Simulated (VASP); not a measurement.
Computed with r2SCAN meta-GGA, VASP's PBE PAW potentials (set 64) (plane waves; VASP 6.6.1).

A VASP calculation is set up with these files.

INCAR:
```
! general
SYSTEM  = IrO2
PREC    = Accurate
ENCUT   = 520
LREAL   = .FALSE.
LASPH   = .TRUE.

! electronic loop
EDIFF   = 1E-6
NELM    = 100
ALGO    = Normal
LMAXMIX = 6
LMIXTAU = .TRUE.

! smearing
ISMEAR  = 1
SIGMA   = 0.1

! functional
METAGGA = R2SCAN

! ions
IBRION  = 2
NSW     = 60
ISIF    = 3
EDIFFG  = -0.02

! output
LWAVE   = .FALSE.
LCHARG  = .FALSE.
```

POSCAR:
```
IrO2
1.0
  4.4861766340   0.0000000000   0.0000000000
  0.0000000000   4.4861766340   0.0000000000
  0.0000000000   0.0000000000   3.1623835552
Ir O
2 4
Cartesian
  0.0000000000   0.0000000000   0.0000000000
  2.2430883170   2.2430883170   1.5811917776
  1.3847879277   1.3847879277   0.0000000000
  3.6278762447   0.8583003893   1.5811917776
  0.8583003893   3.6278762447   1.5811917776
  3.1013887063   3.1013887063   0.0000000000
```

**KPOINTS**
```
Automatic mesh
0
Gamma
6 6 9
0 0 0
```

POTCAR, in this order: Ir O (PBE.64 set). Program: vasp_std.

The resulting files:

### OSZICAR
```
       N       E                     dE             d eps       ncg     rms          rms(c)
DAV:   1     0.381211821674E+03    0.38121E+03   -0.22297E+04  2500   0.172E+03
DAV:   2    -0.955771305806E+02   -0.47679E+03   -0.46690E+03  2583   0.487E+02
DAV:   3    -0.153046282779E+03   -0.57469E+02   -0.56352E+02  3604   0.165E+02
DAV:   4    -0.155123880091E+03   -0.20776E+01   -0.20456E+01  3080   0.310E+01
DAV:   5    -0.155177644906E+03   -0.53765E-01   -0.53657E-01  3259   0.514E+00    0.532E+01
DAV:   6    -0.136042841654E+03    0.19135E+02   -0.43537E+01  3751   0.621E+01    0.260E+01
DAV:   7    -0.133698480662E+03    0.23444E+01   -0.42452E+00  3832   0.220E+01    0.146E+01
DAV:   8    -0.135383380122E+03   -0.16849E+01   -0.10056E+00  2810   0.844E+00    0.233E+00
DAV:   9    -0.133982163799E+03    0.14012E+01   -0.66054E-01  2681   0.763E+00    0.289E-01
DAV:  10    -0.134098893428E+03   -0.11673E+00   -0.75204E-02  3215   0.271E+00    0.296E-01
DAV:  11    -0.134103888100E+03   -0.49947E-02   -0.37603E-03  2950   0.584E-01    0.186E-01
DAV:  12    -0.134103010946E+03    0.87715E-03   -0.11518E-03  2969   0.352E-01    0.713E-02
DAV:  13    -0.134103508069E+03   -0.49712E-03   -0.12204E-03  2697   0.352E-01    0.265E-02
DAV:  14    -0.134104320875E+03   -0.81281E-03   -0.47320E-04  2681   0.244E-01    0.114E-02
DAV:  15    -0.134104353320E+03   -0.32445E-04   -0.28619E-05  3398   0.433E-02    0.829E-03
DAV:  16    -0.134104364790E+03   -0.11470E-04   -0.22331E-05  2714   0.521E-02    0.842E-03
DAV:  17    -0.134104371906E+03   -0.71158E-05   -0.76104E-06  2657   0.301E-02    0.195E-03
DAV:  18    -0.134104372644E+03   -0.73787E-06   -0.24330E-07  1473   0.533E-03
   1 F= -.13410437E+03 E0= -.13410466E+03  d E =-.134104E+03
       N       E                     dE             d eps       ncg     rms          rms(c)
DAV:   1    -0.134379198839E+03   -0.27483E+00   -0.12512E+01  2501   0.349E+01    0.589E+00
DAV:   2    -0.134109511938E+03    0.26969E+00   -0.72333E-01  2504   0.607E+00    0.345E+00
DAV:   3    -0.134056353385E+03    0.53159E-01   -0.19965E-01  3139   0.498E+00    0.184E+00
DAV:   4    -0.134059837389E+03   -0.34840E-02   -0.13627E-02  3253   0.119E+00    0.846E-01
DAV:   5    -0.134059197993E+03    0.63940E-03   -0.41077E-03  2862   0.776E-01    0.190E-01
DAV:   6    -0.134061797511E+03   -0.25995E-02   -0.12742E-03  2593   0.412E-01    0.215E-02
DAV:   7    -0.134061628964E+03    0.16855E-03   -0.27151E-04  2877   0.185E-01    0.235E-02
DAV:   8    -0.134061919061E+03   -0.29010E-03   -0.70322E-05  2603   0.103E-01    0.986E-03
DAV:   9    -0.134061915296E+03    0.37656E-05   -0.87754E-06  3071   0.328E-02    0.972E-03
DAV:  10    -0.134061925862E+03   -0.10566E-04   -0.30904E-06  1796   0.184E-02    0.425E-03
DAV:  11    -0.134061926520E+03   -0.65784E-06   -0.24153E-07  1331   0.514E-03
   2 F= -.13406193E+03 E0= -.13406229E+03  d E =0.424461E-01
       N       E                     dE             d eps       ncg     rms          rms(c)
DAV:   1    -0.134267935355E+03   -0.20601E+00   -0.58362E+00  2500   0.240E+01    0.420E+00
DAV:   2    -0.134138665071E+03    0.12927E+00   -0.33309E-01  2516   0.416E+00    0.232E+00
DAV:   3    -0.134114331762E+03    0.24333E-01   -0.99025E-02  3102   0.346E+00    0.108E+00
DAV:   4    -0.134115828941E+03   -0.14972E-02   -0.51376E-03  3232   0.730E-01    0.522E-01
DAV:   5    -0.134115283909E+03    0.54503E-03   -0.14080E-03  2702   0.443E-01    0.116E-01
DAV:   6    -0.134116414954E+03   -0.11310E-02   -0.65804E-04  2545   0.298E-01    0.133E-02
DAV:   7    -0.134116416850E+03   -0.18963E-05   -0.11701E-04  2838   0.122E-01    0.143E-02
DAV:   8    -0.134116491853E+03   -0.75003E-04   -0.19329E-05  2636   0.534E-02    0.573E-03
DAV:   9    -0.134116489604E+03    0.22493E-05   -0.42907E-06  2711   0.219E-02    0.540E-03
DAV:  10    -0.134116494758E+03   -0.51539E-05   -0.16930E-06  1323   0.136E-02    0.187E-03
DAV:  11    -0.134116494544E+03    0.21377E-06   -0.16482E-07  1310   0.453E-03
   3 F= -.13411649E+03 E0= -.13411681E+03  d E =-.121219E-01
       N       E                     dE             d eps       ncg     rms          rms(c)
DAV:   1    -0.134116506978E+03   -0.12220E-04   -0.51574E-04  2513   0.226E-01    0.391E-02
DAV:   2    -0.134116496297E+03    0.10681E-04   -0.28891E-05  2522   0.387E-02    0.222E-02
DAV:   3    -0.134116494778E+03    0.15189E-05   -0.84516E-06  2704   0.319E-02    0.105E-02
DAV:   4    -0.134116495065E+03   -0.28744E-06   -0.42774E-07  1307   0.708E-03
   4 F= -.13411650E+03 E0= -.13411681E+03  d E =-.121224E-01
       N       E                     dE             d eps       ncg     rms          rms(c)
DAV:   1    -0.134116991918E+03   -0.49714E-03   -0.73297E-02  2500   0.219E+00    0.220E-01
DAV:   2    -0.134116661012E+03    0.33091E-03   -0.25130E-03  3294   0.428E-01    0.128E-01
DAV:   3    -0.134116543141E+03    0.11787E-03   -0.44104E-04  3160   0.188E-01    0.477E-02
DAV:   4    -0.134116537834E+03    0.53070E-05   -0.63220E-05  2944   0.811E-02    0.237E-02
DAV:   5    -0.134116523993E+03    0.13842E-04   -0.67426E-05  2563   0.903E-02    0.489E-03
DAV:   6    -0.134116556498E+03   -0.32505E-04   -0.25967E-05  2594   0.624E-02    0.266E-03
DAV:   7    -0.134116558073E+03   -0.15751E-05   -0.22571E-06  1457   0.172E-02    0.174E-03
DAV:   8    -0.134116558559E+03   -0.48574E-06   -0.33710E-07  1305   0.623E-03
   5 F= -.13411656E+03 E0= -.13411688E+03  d E =-.634933E-04
       N       E                     dE             d eps       ncg     rms          rms(c)
DAV:   1    -0.134116712480E+03   -0.15441E-03   -0.13086E-02  2510   0.923E-01    0.927E-02
DAV:   2    -0.134116653772E+03    0.58707E-04   -0.44756E-04  3294   0.181E-01    0.538E-02
DAV:   3    -0.134116633555E+03    0.20218E-04   -0.78596E-05  3144   0.797E-02    0.202E-02
DAV:   4    -0.134116632981E+03    0.57346E-06   -0.11481E-05  2918   0.346E-02    0.992E-03
DAV:   5    -0.134116630578E+03    0.24030E-05   -0.12262E-05  2562   0.386E-02    0.202E-03
DAV:   6    -0.134116636576E+03   -0.59980E-05   -0.47473E-06  2338   0.268E-02    0.118E-03
DAV:   7    -0.134116636911E+03   -0.33475E-06   -0.35162E-07  1288   0.649E-03
   6 F= -.13411664E+03 E0= -.13411695E+03  d E =-.141846E-03
```

File OUTCAR:
```
------------------------ aborting loop because EDIFF is reached ----------------------------------------
  FORCE on cell =-STRESS in cart. coord.  units (eV):
  Direction    XX          YY          ZZ          XY          YZ          ZX
  --------------------------------------------------------------------------------------
  Total        0.0286613      0.0286613      0.0014921     -0.0000000      0.0000000      0.0000000
  in kB        0.7116512      0.7116512      0.0370473     -0.0000000      0.0000000      0.0000000
  external PRESSURE =       0.4867832 kB  Pullay stress =       0.0000000 kB
  volume of cell :       64.53
      direct lattice vectors                 reciprocal lattice vectors
     4.506007955  0.000000000  0.000000000     0.221925929  0.000000000  0.000000000
    -0.000000000  4.506007955  0.000000000    -0.000000000  0.221925929  0.000000000
     0.000000000  0.000000000  3.178013091     0.000000000  0.000000000  0.314662014
 POSITION                                       TOTAL-FORCE (eV/Angst)
 -----------------------------------------------------------------------------------
      0.00000      0.00000      0.00000        -0.000000      0.000000      0.000000
      2.25300      2.25300      1.58901        -0.000000      0.000000      0.000000
      1.39071      1.39071      0.00000        -0.009637     -0.009637      0.000000
      3.64371      0.86229      1.58901        -0.009637      0.009637      0.000000
      0.86229      3.64371      1.58901         0.009637     -0.009637      0.000000
      3.11530      3.11530      0.00000         0.009637      0.009637      0.000000
 -----------------------------------------------------------------------------------
    total drift:                                0.000000      0.000000      0.000000
  FREE ENERGIE OF THE ION-ELECTRON SYSTEM (eV)
  ---------------------------------------------------
  free  energy   TOTEN  =      -134.1166369110 eV

  energy  without entropy=     -134.1175845033  energy(sigma->0) =     -134.11695278

 reached required accuracy - stopping structural energy minimisation
```
(Selected blocks of OUTCAR.)

### CONTCAR
```
IrO2
   1.00000000000000
     4.5060079552074770    0.0000000000000000    0.0000000000000000
    -0.0000000000000000    4.5060079552074770    0.0000000000000000
     0.0000000000000000    0.0000000000000000    3.1780130906356714
  Ir              O
     2     4
Direct
     0.0000000000000000    0.0000000000000000    0.0000000000000000
     0.5000000000000000    0.5000000000000000    0.5000000000000000
     0.3086346712628061    0.3086346712628061    0.0000000000000000
     0.8086346712628060    0.1913653287371939    0.5000000000000000
     0.1913653287371939    0.8086346712628060    0.5000000000000000
     0.6913653287371940    0.6913653287371940    0.0000000000000000
```

The compound is IrO2 in the rutile structure. This run relaxes it. Symmetry was kept, so distortions that lower it aren't found. The start is the result of an earlier pass.
